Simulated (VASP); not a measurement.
Output of a VASP run:

**OUTCAR**
```
 ion  position               nearest neighbor table
   1  0.000  0.000  0.000-   2 2.53   2 2.53   2 2.53   2 2.53
   2  0.250  0.250  0.250-   1 2.53   1 2.53   1 2.53   1 2.53
  LATTYP: Found a face centered cubic cell.
 ALAT       =     5.8500000000
 Subroutine PRICEL returns:
 Original cell was already a primitive cell.
 Subroutine GETGRP returns: Found 24 space group operations
The static configuration has the point symmetry T_d .
The dynamic configuration has the point symmetry T_d .
 Subroutine INISYM returns: Found 24 space group operations
 Subroutine IBZKPT returns following result:
 Found     20 irreducible k-points:

 Following reciprocal coordinates:
            Coordinates               Weight
  0.000000  0.000000  0.000000      1.000000
  0.142857  0.000000  0.000000      8.000000
  0.285714  0.000000  0.000000      8.000000
  0.428571  0.000000  0.000000      8.000000
  0.142857  0.142857  0.000000      6.000000
  0.285714  0.142857  0.000000     24.000000
  0.428571  0.142857  0.000000     24.000000
 -0.428571  0.142857  0.000000     24.000000
 -0.285714  0.142857  0.000000     24.000000
 -0.142857  0.142857  0.000000     12.000000
  0.285714  0.285714  0.000000      6.000000
  0.428571  0.285714  0.000000     24.000000
 -0.428571  0.285714  0.000000     24.000000
 -0.285714  0.285714  0.000000     12.000000
  0.428571  0.428571  0.000000      6.000000
 -0.428571  0.428571  0.000000     12.000000
  0.428571  0.285714  0.142857     24.000000
 -0.428571  0.285714  0.142857     48.000000
 -0.428571  0.428571  0.142857     24.000000
 -0.285714  0.428571  0.142857     24.000000
   k-points           NKPTS =     20   k-points in BZ     NKDIM =     20   number of bands    NBANDS=     13
   number of dos      NEDOS =    301   number of ions     NIONS =      2
   total plane-waves  NPLWV =  32768
   dimension x,y,z NGX =    32 NGY =   32 NGZ =   32
   dimension x,y,z NGXF=    64 NGYF=   64 NGZF=   64
   ions per type =               1   1
   PREC   = accura    normal or accurate (medium, high low for compatibility)
   ISTART =      0    job   : 0-new  1-cont  2-samecut
   ICHARG =      2    charge: 1-file 2-atom 10-const
   ISPIN  =      1    spin polarized calculation?
   LNONCOLLINEAR =      F non collinear calculations
   LSORBIT =      F    spin-orbit coupling
   INIWAV =      1    electr: 0-lowe 1-rand  2-diag
   ENCUT  =  520.0 eV  38.22 Ry    6.18 a.u.   7.69  7.69  7.69*2*pi/ulx,y,z
   NELM   =    100;   NELMIN=  2; NELMDL= -5     # of ELM steps
   EDIFF  = 0.1E-05   stopping-criterion for ELM
   LREAL  =      F    real-space projection
   NLSPLINE    = F    spline interpolate recip. space projectors
   LMAXMIX     =    6 max onsite mixed and CHGCAR
   VOSKOWN=      0    Vosko Wilk Nusair interpolation
   EDIFFG = -.1E-01   stopping-criterion for IOM
   NSW    =     60    number of steps for IOM
   NBLOCK =      1;   KBLOCK =     60    inner block; outer block
   IBRION =      2    ionic relax: 0-MD 1-quasi-New 2-CG
   NFREE  =      1    steps in history (QN), initial steepest desc. (CG)
   ISIF   =      3    stress and relaxation
   ISYM   =      2    0-nonsym 1-usesym 2-fastsym
   TEIN   =    0.0    initial temperature
   TEBEG  =    0.0;   TEEND  =   0.0 temperature during run
   SMASS  =  -3.00    Nose mass-parameter (am)
   PSTRESS=    0.0 pullay stress
   NELECT =      18.0000    total number of electrons
   EFERMI =   0.00;   METHOD = LEGACY
   ISMEAR =     0;   SIGMA  =   0.05  broadening in eV -4-tet -1-fermi 0-gaus
   IALGO  =     38    algorithm
   LDIAG  =      T    sub-space diagonalisation (order eigenvalues)
   IMIX   =      4    mixing-type and parameters
     AMIX     =   0.40;   BMIX     =  1.00
     AMIX_MAG =   1.60;   BMIX_MAG =  1.00
     AMIN     =   0.10
   GGA     = RE    functional components
   VOSKOWN =     0    Vosko Wilk Nusair interpolation
   LHFCALC =     F    Hartree Fock is set to
   LHFONE  =     F    Hartree Fock one center treatment
...
```

**OSZICAR**
```
       N       E                     dE             d eps       ncg     rms          rms(c)
DAV:   1     0.121725051321E+03    0.12173E+03   -0.90241E+03   520   0.127E+03
DAV:   2     0.918459757009E+00   -0.12081E+03   -0.11345E+03   570   0.291E+02
DAV:   3    -0.423311670630E+01   -0.51516E+01   -0.51269E+01   635   0.629E+01
DAV:   4    -0.427438357009E+01   -0.41267E-01   -0.41258E-01   580   0.577E+00
DAV:   5    -0.427500414092E+01   -0.62057E-03   -0.62057E-03   620   0.706E-01    0.114E+01
DAV:   6    -0.383775350812E+01    0.43725E+00   -0.90626E-01   755   0.148E+01    0.854E+00
DAV:   7    -0.383110253812E+01    0.66510E-02   -0.20966E-01   540   0.379E+00    0.371E+00
DAV:   8    -0.383051145293E+01    0.59109E-03   -0.25365E-02   565   0.240E+00    0.364E-01
DAV:   9    -0.383030717204E+01    0.20428E-03   -0.38719E-03   605   0.108E+00    0.135E-01
DAV:  10    -0.383036335069E+01   -0.56179E-04   -0.37435E-04   560   0.284E-01    0.722E-02
DAV:  11    -0.383038996931E+01   -0.26619E-04   -0.48657E-05   610   0.669E-02    0.612E-02
DAV:  12    -0.383042534589E+01   -0.35377E-04   -0.55504E-05   525   0.686E-02    0.305E-02
DAV:  13    -0.383042955564E+01   -0.42098E-05   -0.29910E-05   535   0.663E-02    0.165E-02
DAV:  14    -0.383042971344E+01   -0.15780E-06   -0.27820E-06   620   0.143E-02
   1 F= -.38304297E+01 E0= -.38303173E+01  d E =-.383043E+01
       N       E                     dE             d eps       ncg     rms          rms(c)
DAV:   1    -0.665771499403E+01   -0.28273E+01   -0.62485E+01   530   0.105E+02    0.195E+01
DAV:   2    -0.432172358135E+01    0.23360E+01   -0.52097E+00   545   0.335E+01    0.704E+00
DAV:   3    -0.399581866463E+01    0.32590E+00   -0.60628E-01   560   0.897E+00    0.676E+00
DAV:   4    -0.392506552282E+01    0.70753E-01   -0.11133E-01   525   0.321E+00    0.207E+00
DAV:   5    -0.392177575055E+01    0.32898E-02   -0.11492E-02   575   0.119E+00    0.270E-01
DAV:   6    -0.392218616965E+01   -0.41042E-03   -0.13602E-03   585   0.355E-01    0.248E-01
DAV:   7    -0.392231878934E+01   -0.13262E-03   -0.14935E-04   545   0.968E-02    0.428E-02
DAV:   8    -0.392234209925E+01   -0.23310E-04   -0.60384E-05   560   0.939E-02    0.120E-02
DAV:   9    -0.392234725892E+01   -0.51597E-05   -0.72107E-06   560   0.223E-02    0.321E-03
DAV:  10    -0.392234806150E+01   -0.80258E-06   -0.83502E-07   440   0.737E-03
   2 F= -.39223481E+01 E0= -.39222356E+01  d E =-.919183E-01
       N       E                     dE             d eps       ncg     rms          rms(c)
DAV:   1    -0.408714827991E+01   -0.16480E+00   -0.33366E+00   530   0.229E+01    0.293E+00
DAV:   2    -0.394570971252E+01    0.14144E+00   -0.33921E-01   560   0.915E+00    0.101E+00
DAV:   3    -0.393044336787E+01    0.15266E-01   -0.51636E-02   545   0.243E+00    0.976E-01
DAV:   4    -0.392964168516E+01    0.80168E-03   -0.29903E-03   535   0.649E-01    0.168E-01
DAV:   5    -0.392951262221E+01    0.12906E-03   -0.96455E-04   610   0.475E-01    0.116E-01
DAV:   6    -0.392953503310E+01   -0.22411E-04   -0.12210E-04   555   0.142E-01    0.341E-02
DAV:   7    -0.392954102658E+01   -0.59935E-05   -0.53181E-06   585   0.277E-02    0.169E-02
DAV:   8    -0.392954482981E+01   -0.38032E-05   -0.38641E-06   540   0.171E-02    0.354E-03
DAV:   9    -0.392954492515E+01   -0.95344E-07   -0.99757E-08   425   0.255E-03
   3 F= -.39295449E+01 E0= -.39294325E+01  d E =-.991152E-01
```

### OUTCAR
```
------------------------ aborting loop because EDIFF is reached ----------------------------------------
  FORCE on cell =-STRESS in cart. coord.  units (eV):
  Direction    XX          YY          ZZ          XY          YZ          ZX
  --------------------------------------------------------------------------------------
  Total        0.0077877      0.0077877      0.0077877     -0.0000000     -0.0000000     -0.0000000
  in kB        0.2241187      0.2241187      0.2241187     -0.0000000     -0.0000000     -0.0000000
  external PRESSURE =       0.2241187 kB  Pullay stress =       0.0000000 kB
  volume of cell :       55.67
      direct lattice vectors                 reciprocal lattice vectors
    -0.000000000  3.030660882  3.030660882    -0.164980517  0.164980517  0.164980517
     3.030660882  0.000000000  3.030660882     0.164980517 -0.164980517  0.164980517
     3.030660882  3.030660882  0.000000000     0.164980517  0.164980517 -0.164980517
  FREE ENERGIE OF THE ION-ELECTRON SYSTEM (eV)
  ---------------------------------------------------
  free  energy   TOTEN  =        -3.9295449252 eV

  energy  without entropy=       -3.9293200438  energy(sigma->0) =       -3.92943248

 reached required accuracy - stopping structural energy minimisation
```
(Selected blocks of OUTCAR.)

**POSCAR**
```
HgS
1
    0.0000000000     2.9250000000     2.9250000000
    2.9250000000     0.0000000000     2.9250000000
    2.9250000000     2.9250000000     0.0000000000
Hg S
1 1
Direct
  0.0000000000   0.0000000000   0.0000000000
  0.2500000000   0.2500000000   0.2500000000
```

Question: Write an INCAR and KPOINTS that could have produced this output.

Answer: Several could match; the one computed here: the input of the run itself, revPBE GGA, plane waves, VASP's PBE PAW potentials (set 64).

**KPOINTS**
```
Automatic mesh
0
Gamma
7 7 7
0 0 0
```

INCAR:
```
! general
SYSTEM   =  HgS
PREC     =  Accurate
ENCUT    =  520
LREAL    =  .False.
LASPH    =  .True.

! electronic loop
EDIFF    =  1E-6
NELM     =  100
ALGO     =  Normal
LMAXMIX  =  6

! smearing
ISMEAR   =  0
SIGMA    =  0.05

! functional
GGA      =  RE

! ions
IBRION   =  2
NSW      =  60
ISIF     =  3
EDIFFG   =  -0.01

! output
LWAVE    =  .False.
LCHARG   =  .False.
```

POTCAR, in this order: Hg S (PBE.64 set). Program: vasp_std.

Energy and stress use the plane-wave basis of the starting cell.

The compound is HgS in the zinc blende structure, metacinnabar; cinnabar is the stable form. This run relaxes it. Symmetry was kept, so distortions that lower it aren't found.
